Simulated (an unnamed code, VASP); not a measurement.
# PtSe2: VASP beside the unnamed code, part 2 of 2

Aim: how closely do two programs agree when they are given the same cell, functional and k mesh? The cell is generated by rule, not measured, and may not be a known phase. The cell is taken from a series of runs on this material, whose earlier steps may have relaxed, scaled, displaced or heated it; both programs get it as it stands.

VASP 6.6.1 and the unnamed code.

So far. Step 2 (VASP: single point, LDA, pair 1): The run ends at a pressure of -0.33 GPa, with forces up to 0.45 eV/Å. Step 3 (unnamed code: single point, LDA, pair 1): The run ends at a pressure of -0.59 GPa, with forces up to 0.46 eV/Å.

The structure was built from a prototype and need not be the compound's stable phase.

## (5) the unnamed code: single point, LDA, pair 2

Level of this step: the unnamed code beside VASP: Kohn-Sham DFT, plane waves, LDA (unnamed code).

A single point takes one fixed geometry, so differences don't come from the geometry; what else differs is listed under the comparison.

The cell is taken from a series of runs on this material, whose earlier steps may have relaxed, scaled, displaced or heated it; both programs get it as it stands.

Input file input.yaml:

```yaml
crystal:
  lattice:
    - [0.0, 0.0, 3.963005764]
    - [5.6340289577, 0.0, 0.0]
    - [0.0, 11.2680579154, 0.0]
  atoms:
    - { symbol: Pt, position: [0.0, 0.0, 0.0] }
    - { symbol: Pt, position: [0.0, 0.0, 0.5] }
    - { symbol: Pt, position: [0.5, 0.4820688506, 0.2580379021] }
    - { symbol: Pt, position: [0.5, 0.5179311494, 0.7419620979] }
    - { symbol: Se, position: [0.0, 0.3494897758, 0.1345864662] }
    - { symbol: Se, position: [0.0, 0.2702530722, 0.6752849578] }
    - { symbol: Se, position: [0.0, 0.7297469278, 0.3247150422] }
    - { symbol: Se, position: [0.0, 0.6505102242, 0.8654135338] }
    - { symbol: Se, position: [0.5, 0.813514721, 0.0983368541] }
    - { symbol: Se, position: [0.5, 0.806228127, 0.591791722] }
    - { symbol: Se, position: [0.5, 0.193771873, 0.408208278] }
    - { symbol: Se, position: [0.5, 0.186485279, 0.9016631459] }
kpoints:
  mp_grid: { grid: [10, 6, 4] }
hamiltonian:
  xc: lda
scf:
  occupations: { method: methfessel_paxton, width: 0.2 }
output:
  forces: true
  stress: true
  eigenvalues: true
  write_density: true
  write_potential: true
  elf: true
  volumetric_format: npy
```

On the command line:

```console
> dft run input.yaml --threads 8 --pin off --max-ram 14336MiB --backend cpu --events-out ev --progress --plain --runs-dir out
```

Numbers of over 12 decimals in the logs are rounded to 6 here.

Log:

```text
[...]
Crystal: 12 atoms, lattice volume = 251.590 Å³
Basis set: ecut = 420 eV, 4919 PW (Γ)
Bands: 120, of which v1, the nominal top of the filled ones, is band 100 counted from 1 (99 counted from 0)
Symmetry: 4 space group operations
[...]
k-points: 84 of 240
[...]
k-point 0: bands = [... 96 lower, 11.2289, 11.2305, 12.0350, 12.2498, 12.3426, 13.4359, 13.6462, 13.7979, ... 16 higher]
  k-point 1: bands = [... 96 lower, 11.2008, 11.3871, 11.7411, 12.1242, 12.4186, 13.3671, 13.4579, 13.7921, ... 16 higher]
  k-point 2: bands = [... 96 lower, 11.1719, 11.2963, 11.6479, 11.9014, 12.6529, 13.0300, 13.4986, 13.7263, ... 16 higher]
  k-point 83: bands = [... 96 lower, 10.9788, 11.0963, 11.1736, 11.5307, 11.7033, 11.9690, 11.9796, 12.4453, ... 16 higher]
[key lines of the parts left out:]
SCF converged after 9 iterations
Free energy (F): -92047.353368 eV
Fermi energy:    11.845834 eV
P = ⅓ Tr σ = -1.0596 GPa (-10.596 kbar)
```

It took 47 s on 8 threads of Arm Neoverse N1, shared host; peak memory 2.4 GiB.

The run ends at a pressure of -1.06 GPa, with forces up to 0.73 eV/Å.

## (6) VASP: single point, LDA, pair 2

The same cell, functional (in two slightly different forms), mesh and smearing now go to VASP, with its own data sets.

Input file INCAR:

```
SYSTEM = PtSe2
PREC = Accurate
ENCUT = 500
EDIFF = 1E-06
NELM = 120
ISMEAR = 1
SIGMA = 0.2
LREAL = .FALSE.
ALGO = Normal
GGA = PW92
NBANDS = 56
LASPH = .TRUE.
LORBIT = 11
LWAVE = .FALSE.
LCHARG = .FALSE.
ISIF = 2
GGA_COMPAT = .FALSE.
KPAR = 2
```

Input file POSCAR:

```
PtSe2
1.0
    0.0000000000      0.0000000000      3.9630057640
    5.6340289577      0.0000000000      0.0000000000
    0.0000000000     11.2680579154      0.0000000000
Pt Se
4 8
Direct
    0.0000000000      0.0000000000      0.0000000000
    0.0000000000      0.0000000000      0.5000000000
    0.5000000000      0.4820688506      0.2580379021
    0.5000000000      0.5179311494      0.7419620979
    0.0000000000      0.3494897758      0.1345864662
    0.0000000000      0.2702530722      0.6752849578
    0.0000000000      0.7297469278      0.3247150422
    0.0000000000      0.6505102242      0.8654135338
    0.5000000000      0.8135147210      0.0983368541
    0.5000000000      0.8062281270      0.5917917220
    0.5000000000      0.1937718730      0.4082082780
    0.5000000000      0.1864852790      0.9016631459
```

Input file KPOINTS:

```
Automatic mesh
0
Gamma
10 6 4
0 0 0
```

PAW data sets: Pt and Se (LDA family, release 64).

On the command line:

```console
> mpirun -np 2 vasp_std
```

Log:

```text
[banner, memory and clock lines left out]
running    2 mpi-ranks, on    1 nodes
[...]
[... a notice as in an earlier step ...]

 LDA part: xc-table for (Slater(with rela. corr.)+PW92), standard interpolation
 POSCAR, INCAR and KPOINTS ok, starting setup
[...]
entering main loop
       N       E                     dE             d eps       ncg     rms          rms(c)
DAV:   1     0.506481924657E+03    0.50648E+03   -0.38948E+04  9416   0.136E+03
DAV:   2    -0.296767121340E+02   -0.53616E+03   -0.51700E+03 11056   0.261E+02
DAV:   3    -0.675964960403E+02   -0.37920E+02   -0.36605E+02 11160   0.664E+01
DAV:   4    -0.683995576421E+02   -0.80306E+00   -0.79901E+00 10960   0.103E+01
[...]
DAV:  14    -0.646098443646E+02    0.57383E-05   -0.10598E-04 10840   0.400E-02    0.188E-02
DAV:  15    -0.646098421202E+02    0.22444E-05   -0.78451E-06 10848   0.148E-02    0.114E-02
DAV:  16    -0.646098413702E+02    0.75004E-06   -0.28566E-06  8112   0.606E-03
   1 F= -.64609841E+02 E0= -.64605393E+02  d E =-.133462E-01
```

OUTCAR, selected parts (step 6):

```text
  Total       -0.0879077      0.2052068     -3.8851548     -3.3082059      0.0000000      0.0000000
  in kB       -0.5598150      1.3068008    -24.7415023    -21.0673671      0.0000000      0.0000000
  external PRESSURE =      -7.9981722 kB  Pullay stress =       0.0000000 kB

 POSITION                                       TOTAL-FORCE (eV/Angst)
 -----------------------------------------------------------------------------------
      0.00000      0.00000      0.00000        -0.000000      0.000000      0.000000
      0.00000      5.63403      0.00000        -0.000000      0.000000      0.000000
      2.71599      2.90759      1.98150         0.480887     -0.572574      0.000000
      2.91804      8.36047      1.98150        -0.480887      0.572574      0.000000
      1.96904      1.51653      0.00000         0.276407      0.077580      0.000000
      1.52261      7.60915      0.00000         0.073367      0.244600      0.000000
      4.11142      3.65891      0.00000        -0.073367     -0.244600      0.000000
      3.66499      9.75153      0.00000        -0.276407     -0.077580      0.000000
      4.58337      1.10807      1.98150         0.030066      0.193594      0.000000
      4.54231      6.66834      1.98150         0.039487     -0.360040      0.000000
      1.09172      4.59971      1.98150        -0.039487      0.360040     -0.000000
      1.05066     10.15999      1.98150        -0.030066     -0.193594      0.000000
 -----------------------------------------------------------------------------------
    total drift:                                0.000000      0.000000      0.000000

  FREE ENERGIE OF THE ION-ELECTRON SYSTEM (eV)
  ---------------------------------------------------
  free  energy   TOTEN  =       -64.6098413702 eV

  energy  without entropy=      -64.5964951243  energy(sigma->0) =      -64.60539262

[... 2 parts as in an earlier step ...]

[... 1 further part left out ...]
[key lines of the parts left out:]
E-fermi :   5.5870
```

The run ends at a pressure of -0.80 GPa, with forces up to 0.75 eV/Å.

## (7) Differences

What differs besides the data sets and the points named for the pairs above, as far as they apply: the data sets hold 200 valence electrons in the unnamed code (on its default PAW (the set named soft_2) files) and 88 in VASP. Total energies have different zeros and are not compared.

Compared:

```
      quantity  unnamed  VASP  difference
pressure (GPa)   -1.06  -0.80       -0.26
```

Forces on 8 of the 12 atoms, those with the largest forces and the largest differences (eV/Å; atoms numbered as in POSCAR):

```
atom        unnamed x, y, z           VASP x, y, z
 Pt3   0.470, -0.564, 0.000   0.481, -0.573, 0.000
 Pt4   -0.470, 0.564, 0.000   -0.481, 0.573, 0.000
 Se5    0.277, 0.081, 0.000    0.276, 0.078, 0.000
 Se6    0.079, 0.244, 0.000    0.073, 0.245, 0.000
 Se8  -0.277, -0.081, 0.000  -0.276, -0.078, 0.000
Se10   0.033, -0.356, 0.000   0.039, -0.360, 0.000
Se11   -0.033, 0.356, 0.000   -0.039, 0.360, 0.000
Se12  -0.039, -0.185, 0.000  -0.030, -0.194, 0.000
```

The forces differ by 5.0 meV/Å r.m.s., which is 2.3 % of the r.m.s. force of 0.221 eV/Å (both taken over all components).

## (8) Summary of results

```
r.m.s. force difference (single point, LDA, pair 1) : 4.4 meV/Å
r.m.s. force difference (single point, LDA, pair 2) : 2.3 % of the r.m.s. force
```

**Reading.** The r.m.s. force difference is 2.3 % of the r.m.s. force (single point, LDA, pair 2), within the 3 % picked in this series as the mark of a large difference. The data sets hold unlike numbers of valence electrons (200 in the unnamed code and 88 in VASP), so part of the differences may come from the potentials. Such differences can come from data sets, numerical settings and the points named under the comparisons, not from the functional's error against experiment.

[Lines on the potential files, build, host, timing and source positions are cut from VASP's logs without a mark.]

[Logs are printed without paths, hosts, clocks, repeated set-up lines and the standing remarks that a program may print on its own settings, such as how far it seeks lower states.]

[Hosts, paths, dates, database ids (printed as entryN), source tags and the programs' standing remarks are cut or masked in the printed files.]

[VASP runs that did not converge can be left out without a line of their own.]
